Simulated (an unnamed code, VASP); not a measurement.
**Cross-check of ZrSeS between VASP and the unnamed code**

Wanted: the spread between two codes on one cell, functional and k mesh. The cell is taken from a series of runs on this material, whose earlier steps may have relaxed, scaled, displaced or heated it; both programs get it as it stands.

Program: the unnamed code. Level of theory: plane waves, with VASP 6.6.1 beside it; PBEsol. Results are calculated unless marked as measured.

### 1. The structure

The cell holds 3 atoms: 1 Zr, 1 S and 1 Se. Its edges and angles: a = 3.870 Å, b = 3.870 Å, c = 30.000 Å, α = 90.0°, β = 90.0°, γ = 120.0°. Vacuum lies along c.

### 2. The unnamed code: zone-centre phonons, PBEsol

The unnamed code runs on its PAW soft_1 files.

Second derivatives magnify differences that forces hide, and they need a tight electronic threshold.

input.yaml

```yaml
crystal:
  lattice:
    - [3.8696008585, 0.0, 0.0]
    - [-1.9348004293, 3.351172646, 0.0]
    - [0.0, 0.0, 30.0]
  atoms:
    - { symbol: Zr, position: [0.0, 0.0, 0.3351122911] }
    - { symbol: S, position: [0.3333333333, 0.6666666667, 0.378158655] }
    - { symbol: Se, position: [0.6666666667, 0.3333333333, 0.2833957207] }
  periodic: [true, true, false]
kpoints:
  mp_grid: { grid: [12, 12, 1] }
hamiltonian:
  xc: pbesol
  pseudopotentials: { kind: paw, paw: { folder: soft_1 }, xc_functional: pbe }
scf:
  occupations: { method: fixed }
output:
  eigenvalues: true
phonons:
  method: dfpt
```

Started as:

```sh
dft run input.yaml --threads 4 --pin off --max-ram 16384MiB --backend cpu --events-out ev --progress --plain --runs-dir out
```

Numbers of over 12 decimals in the logs are rounded to 6 here.

The log of the run:

```text
Engine: dft, aarch64-unknown-linux-gnu
Pseudopotentials: kind: paw
Pseudopotential: Zr, paw, valence charge 12, recommended cutoff 420 eV (normal), soft_1/Zr.paw
Pseudopotential: S, paw, valence charge 6, recommended cutoff 420 eV (normal), soft_1/S.paw
Pseudopotential: Se, paw, valence charge 16, recommended cutoff 420 eV (normal), soft_1/Se.paw
Functional definition: PBEsol
  exchange = pbesol_x
  correlation = pbesol_c
Crystal: 3 atoms, lattice volume = 389.031 Å³
Basis set: ecut = 420 eV, 7685 PW (Γ), exchange–correlation on 54×54×432 points (8 copies of the dense FFT grid, shifted against one another)
Bands: 21, of which v1, the nominal top of the filled ones, is band 17 counted from 1 (16 counted from 0)
Symmetry: 6 space group operations
k-points: 43 of 144 (irreducible under 2 space group operations, time reversal used)
Non-local potential: Zr, projectors of the file, l = 0: 3, l = 1: 2, l = 2: 2, l = 3: 1
Non-local potential: S, projectors of the file, l = 0: 2, l = 1: 2, l = 2: 1
Non-local potential: Se, projectors of the file, l = 0: 2, l = 1: 2, l = 2: 3, l = 3: 1
PAW form: soft (Blöchl's): semilocal exchange-correlation on the pseudo side does not see the compensation charge
PAW frozen core: Zr, regenerated for the run's functional, and the local potential with it (the file was generated under x = pbe(κ = 0.804, μ = 0.219515), c = pbe(β = 0.066725))
PAW frozen core: S, regenerated for the run's functional, and the local potential with it (the file was generated under x = pbe(κ = 0.804, μ = 0.219515), c = pbe(β = 0.066725))
PAW frozen core: Se, regenerated for the run's functional, and the local potential with it (the file was generated under x = pbe(κ = 0.804, μ = 0.219515), c = pbe(β = 0.066725))
PAW one-centre angular grid: Zr, 590 points (default); XC on 64 Gauss nodes
PAW one-centre angular grid: S, 110 points (default); XC on 64 Gauss nodes
PAW one-centre angular grid: Se, 590 points (default); XC on 64 Gauss nodes
Initial density: superposition of atomic densities (neutral atoms: chi_scale 0, normalization atom)
Initial wavefunctions: pseudopotential atomic-orbital guess
Functional: x = pbesol(κ = 0.804, μ = 0.123457), c = pbesol(β = 0.046)
SCF iter   1: F=—  HF=-10442.711061 eV  |F-HF|=—  |Δ(HF+E_count)|=         —  Δρ=1.97e-2  dr2=2.55e0  ethr=3.10e-3  ⟨swp⟩=6.8  Hψ=5002  notcnv=0  defer=82
preconditioner: auto → none  [insulator: Δε(μ)=1.961 eV  Ē_g=8.116 eV  n_scr=16 (ndim 8)  ℏωp=7.5 eV  f_vac=0.770  ε∞_Penn≈1.9]
SCF iter   2: F=—  HF=-10442.171913 eV  |F-HF|=—  |Δ(HF+E_count)|=   5.39e-1  Δρ=1.19e-2  dr2=1.20e0  ethr=3.10e-3  ⟨swp⟩=5.3  Hψ=2661  notcnv=0  defer=68
SCF iter   3: F=—  HF=-10442.036551 eV  |F-HF|=—  |Δ(HF+E_count)|=   1.35e-1  Δρ=6.40e-3  dr2=5.32e-1  ethr=3.10e-3  ⟨swp⟩=4.2  Hψ=1832  notcnv=0  defer=83
SCF iter   4: F=—  HF=-10441.978639 eV  |F-HF|=—  |Δ(HF+E_count)|=   5.79e-2  Δρ=3.73e-3  dr2=1.60e-1  ethr=1.56e-3  ⟨swp⟩=3.1  Hψ=1493  notcnv=0  defer=81
SCF iter   5: F=—  HF=-10441.958440 eV  |F-HF|=—  |Δ(HF+E_count)|=   2.02e-2  Δρ=2.19e-3  dr2=1.60e-2  ethr=4.70e-4  ⟨swp⟩=3.7  Hψ=1469  notcnv=0  defer=86
SCF iter   6: F=—  HF=-10441.958059 eV  |F-HF|=—  |Δ(HF+E_count)|=   3.81e-4  Δρ=8.28e-4  dr2=1.77e-3  ethr=4.72e-5  ⟨swp⟩=3.1  Hψ=1571  notcnv=0  defer=86
SCF iter   7: F=—  HF=-10441.958114 eV  |F-HF|=—  |Δ(HF+E_count)|=   5.49e-5  Δρ=2.45e-4  dr2=1.70e-4  ethr=5.21e-6  ⟨swp⟩=2.3  Hψ=1433  notcnv=0  defer=86
SCF iter   8: F=—  HF=-10441.958137 eV  |F-HF|=—  |Δ(HF+E_count)|=   2.31e-5  Δρ=4.80e-5  dr2=5.98e-6  ethr=4.99e-7  ⟨swp⟩=3.3  Hψ=1869  notcnv=0  defer=86
SCF iter   9: F=—  HF=-10441.958138 eV  |F-HF|=—  |Δ(HF+E_count)|=   5.18e-7  Δρ=1.16e-5  dr2=2.04e-7  ethr=1.76e-8  ⟨swp⟩=3.7  Hψ=1777  notcnv=0  defer=86
SCF iter  10: F=—  HF=-10441.958215 eV  |F-HF|=—  |Δ(HF+E_count)|=   7.74e-5  Δρ=1.89e-6  dr2=1.50e-8  ethr=6.00e-10  ⟨swp⟩=2.8  Hψ=1812  notcnv=0  defer=82
SCF iter  11: F=—  HF=-10441.958215 eV  |F-HF|=—  |Δ(HF+E_count)|=   3.28e-9  Δρ=4.41e-7  dr2=1.27e-9  ethr=4.42e-11  ⟨swp⟩=2.9  Hψ=1753  notcnv=0  defer=80
SCF iter  12: F=-10441.958215 eV  HF=-10441.958215 eV  |F-HF|=4.00e-11  |Δ(HF+E_count)|=  3.44e-10  Δρ=9.82e-8  dr2=6.48e-11  ethr=1.00e-12  ⟨swp⟩=18.0  Hψ=9860  notcnv=0
SCF 1 converged in 12 iterations: F = -10441.958215 eV  dr2 = 6.48e-11
  greatest PAW one-centre occupation: 1.000 electrons in one spin orbital (limit 2), on the Se atom at site 2 (counted from 0), in its partial waves of l = 2
DFPT response loops at Γ: preconditioner auto → none (the input reference at scf.mixing.eps_inf says where Resta's filter doesn't serve); β = 0.50; Broyden in place of MSR1
SCF converged after 12 iterations
Free energy (F): -10441.958215 eV
Harris-Foulkes:  -10441.958215 eV  (|F-HF|=4.00e-11)
Internal energy: -10441.958215 eV  (E = F + TS)
E sigma→0 (E₀):  -10441.958215 eV
Fermi energy:    -6.138952 eV
--- Per-component energies (eV) ---
  E_band       = -1006.706148
  E_kinetic    = 529.158102
  E_local      = -53036.699068  (includes V_loc(G=0)·N_el)
  E_nonlocal   = -243.986151
  E_hartree    = 26196.276233
  E_xc         = -325.408276
  E_vxc        = -354.059320  (∫ρ·V_xc dr)
  E_paw        = -5587.804202  (= ΣΔE_a)
  E_vpaw       = -293.671354  (= ΣTr[D̂ρ^β])
  E_aug_tail   = -0.000400  (compensation charges beyond the density's cutoff)
  E_ewald      = 22025.269425
  E_core_change = 1.236122  (= ΣΔE_core)
  E_smearing   = -0.000000  (= −TS)
  E_closure    = 0.000000  (closes the sum)
  Σ components = -10441.958215   (vs F -10441.958215, Δ=0.00e0)
--- Band table (eV; the first three rows and the last of 43) ---
  k-point 0: bands = [... 13 lower, -9.0562, -6.8334, -6.1390, -6.1390, -4.8468, -4.8468, -3.7712, -1.1943]
  k-point 1: bands = [... 13 lower, -9.0161, -6.7553, -6.5644, -6.3534, -4.7472, -4.5979, -3.6425, -1.6118]
  k-point 2: bands = [... 13 lower, -8.9120, -7.5089, -6.7234, -6.4658, -4.7427, -4.1484, -3.4159, -2.0803]
  k-point 42: bands = [... 13 lower, -8.7940, -8.1071, -7.9535, -7.1417, -4.3046, -3.6786, -3.4105, -1.8534]
--- Phonons (Γ-DFPT): 6 representative perturbations + reference, on 43 of 144 k-points (Σ response iterations 29) ---
  k mesh reduced under 2 symmetry operations, with k and −k counted as one. Each operation leaves every solved perturbation unchanged. A smaller set is not used because it would not reduce the number of displacements times k-points to solve
  ASR residual: 1.327e-4 → 0.000e0 eV/Å²; symmetrization residual: 7.640e-6 eV/Å²
  ASR residual per site (eV/Å²): 1.33e-4 2.06e-5 9.09e-5
  Γ frequencies (cm⁻¹): 0.00 0.00 0.00 108.82 108.82 208.03 212.46 212.46 284.48
  non-analytic LO–TO correction: not included (Born effective charges unavailable; polar crystals: no LO–TO splitting at Γ)
```

The job ended after 88 s (4 threads of Arm Neoverse V1, shared host; peak memory 1.6 GiB).

In the SCF lines HF is the Harris–Foulkes energy and dr2 the Hartree energy of the density residual, in eV; the loop may stop once dr2 is under the threshold and the program's other checks hold. Hψ counts applications of the Hamiltonian.

[end of part 1 of 2]

[Lines on the potential files, build, host, timing and source positions are cut from VASP's logs without a mark.]

[Logs are printed without paths, hosts, clocks, repeated set-up lines and the standing remarks that a program may print on its own settings, such as how far it seeks lower states.]

[Hosts, paths, dates, database ids (printed as entryN), source tags and the programs' standing remarks are cut or masked in the printed files.]

[VASP runs that did not converge can be left out without a line of their own.]
